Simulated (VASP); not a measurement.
An input for Quantum ESPRESSO's pw.x (written as the equivalent of a VASP run, and not itself run):

```
&CONTROL
  calculation = 'vc-relax'
  pseudo_dir = './pseudo'
  outdir = './out'
  tprnfor = .true.
  tstress = .true.
  nstep = 40
  forc_conv_thr = 0.00078
/
&SYSTEM
  ibrav = 0
  nat = 4
  ntyp = 2
  ecutwfc = 96
  occupations = 'smearing'
  smearing = 'methfessel-paxton'
  degauss = 0.00735
  input_dft = 'pz'
  nspin = 2
  starting_magnetization(1) = 0.21
  starting_magnetization(2) = -0.01
/
&ELECTRONS
  conv_thr = 7.3e-08
  electron_maxstep = 100
/
&IONS
/
&CELL
  press = 200
/
ATOMIC_SPECIES
  Mn 54.938 Mn.upf
  Sb 121.760 Sb.upf
CELL_PARAMETERS angstrom
     1.9406769   -3.3613512   -0.0000000
     1.9406769    3.3613512   -0.0000000
    -0.0000000   -0.0000000    4.6016737
ATOMIC_POSITIONS crystal
  Mn   0.0000000  0.0000000  0.5000000
  Mn   0.0000000  0.0000000  0.0000000
  Sb   0.3333330  0.6666670  0.2500000
  Sb   0.6666670  0.3333330  0.7500000
K_POINTS automatic
  9 9 7 0 0 0
```

Problem. Write the VASP files for the same calculation (LDA).

Solution. Several could match; the one computed here: 
POSCAR:
```
MnSb
1
    1.9406769150    -3.3613511909    -0.0000000000
    1.9406769150     3.3613511909    -0.0000000000
   -0.0000000000    -0.0000000000     4.6016737044
Mn Sb
2 2
Direct
  0.0000000000   0.0000000000   0.5000000000
  0.0000000000   0.0000000000   0.0000000000
  0.3333330000   0.6666670000   0.2500000000
  0.6666670000   0.3333330000   0.7500000000
```

KPOINTS:
```
Automatic
0
Gamma
9 9 7
0 0 0
```

INCAR:
```
ALGO = Normal
EDIFF = 1E-6
EDIFFG = -0.02
ENCUT = 500
IBRION = 2
ISIF = 3
ISMEAR = 1
ISPIN = 2
LASPH = .TRUE.
LCHARG = .FALSE.
LMAXMIX = 4
LORBIT = 10
LREAL = .FALSE.
LWAVE = .FALSE.
MAGMOM = 2.1 2.1 -0.1 -0.1
NELM = 100
NSW = 40
PREC = Accurate
PSTRESS = 200
SIGMA = 0.1
SYSTEM = MnSb
```

POTCAR, in this order: Mn_pv Sb (LDA.64 set). Program: vasp_std.

What does not carry over: the potentials are each code's own (VASP's PAW set, PseudoDojo norm-conserving files in pw.x), so ENCUT and ecutwfc are chosen apart and not converted; conv_thr bounds pw.x's estimated SCF error, while EDIFF bounds the energy change between steps; starting_magnetization is a fraction of the valence charge and MAGMOM a moment in μB, so they match only roughly; forc_conv_thr acts on force components and is met together with etot_conv_thr.

The compound is MnSb in the NiAs type structure. It was relaxed first under an external pressure of 20 GPa.
